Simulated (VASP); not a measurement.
Calculation: PBE GGA, VASP's PBE PAW potentials (set 64) (plane waves; VASP).

VASP input:

File POSCAR:
```
TiB2
3.0310150
  0.4999999311  -0.8660252931   0.0000000000
  0.4999999311   0.8660252931   0.0000000000
  0.0000000000   0.0000000000   1.0650410002
Ti B
1 2
Direct
  0.0000000000   0.0000000000   0.0000000000
  0.3333330000   0.6666670000   0.5000000000
  0.6501708735   0.3168368735   0.5000000000
```

### INCAR
```
SYSTEM=TiB2
PREC=Accurate; ENCUT=600; LREAL=.FALSE.
LASPH=.TRUE.
EDIFF=1E-7; NELM=100; ALGO=Normal
LMAXMIX=4
ISMEAR=1; SIGMA=0.1
GGA=PE
ISIF=2
LWAVE=.FALSE.; LCHARG=.FALSE.
```

### KPOINTS
```
K-points
0
G
10 10 10
0 0 0
```

POTCAR, in this order: Ti_sv B (PBE.64 set). Program: vasp_std.

The run wrote:

**OSZICAR**
```
       N       E                     dE             d eps       ncg     rms          rms(c)
DAV:   1     0.136777409384E+03    0.13678E+03   -0.10204E+04  8112   0.175E+03
DAV:   2    -0.188730701554E+02   -0.15565E+03   -0.15159E+03  8272   0.416E+02
DAV:   3    -0.292205092117E+02   -0.10347E+02   -0.10210E+02 11924   0.991E+01
DAV:   4    -0.295697552643E+02   -0.34925E+00   -0.34883E+00 10507   0.169E+01
DAV:   5    -0.295802862550E+02   -0.10531E-01   -0.10530E-01 11895   0.258E+00    0.167E+01
DAV:   6    -0.243694915441E+02    0.52108E+01   -0.26623E+01 10908   0.597E+01    0.387E+00
DAV:   7    -0.244030903370E+02   -0.33599E-01   -0.17655E+00  9062   0.157E+01    0.332E+00
DAV:   8    -0.244125247183E+02   -0.94344E-02   -0.17963E-01 11909   0.394E+00    0.799E-01
DAV:   9    -0.244047767739E+02    0.77479E-02   -0.83651E-02 11009   0.385E+00    0.320E-01
DAV:  10    -0.244036402340E+02    0.11365E-02   -0.58975E-03 10489   0.106E+00    0.625E-02
DAV:  11    -0.244036649910E+02   -0.24757E-04   -0.57626E-04 11664   0.317E-01    0.556E-02
DAV:  12    -0.244036402359E+02    0.24755E-04   -0.14476E-04 10807   0.166E-01    0.109E-02
DAV:  13    -0.244036400180E+02    0.21793E-06   -0.70523E-06 10003   0.324E-02    0.267E-03
DAV:  14    -0.244036400040E+02    0.13984E-07   -0.50481E-07 10210   0.815E-03
   1 F= -.24403640E+02 E0= -.24403457E+02  d E =-.550108E-03
```

**OUTCAR**
```
------------------------ aborting loop because EDIFF is reached ----------------------------------------
  FORCE on cell =-STRESS in cart. coord.  units (eV):
  Direction    XX          YY          ZZ          XY          YZ          ZX
  --------------------------------------------------------------------------------------
  Total        0.1398056      0.0722967     -0.0021334      0.1441919      0.0000000      0.0000000
  in kB        8.7211528      4.5099138     -0.1330852      8.9947759      0.0000000      0.0000000
  external PRESSURE =       4.3659938 kB  Pullay stress =       0.0000000 kB
  volume of cell :       25.68
      direct lattice vectors                 reciprocal lattice vectors
     1.515507291 -2.624935654  0.000000000     0.329922530 -0.190480860  0.000000000
     1.515507291  2.624935654  0.000000000     0.329922530  0.190480860  0.000000000
     0.000000000  0.000000000  3.228155247     0.000000000  0.000000000  0.309774445
 POSITION                                       TOTAL-FORCE (eV/Angst)
 -----------------------------------------------------------------------------------
      0.00000      0.00000      0.00000        -0.354835      0.011225      0.000000
      1.51551      0.87498      1.61408        -0.606124     -0.053798      0.000000
      1.46551     -0.87498      1.61408         0.960959      0.042573      0.000000
 -----------------------------------------------------------------------------------
    total drift:                               -0.000012      0.000000     -0.000000
  FREE ENERGIE OF THE ION-ELECTRON SYSTEM (eV)
  ---------------------------------------------------
  free  energy   TOTEN  =       -24.4036400040 eV

  energy  without entropy=      -24.4030898965  energy(sigma->0) =      -24.40345663
```
(Selected blocks of OUTCAR.)

The compound is TiB2 in the AlB2 type structure. This cell was strained or had an atom moved on purpose.
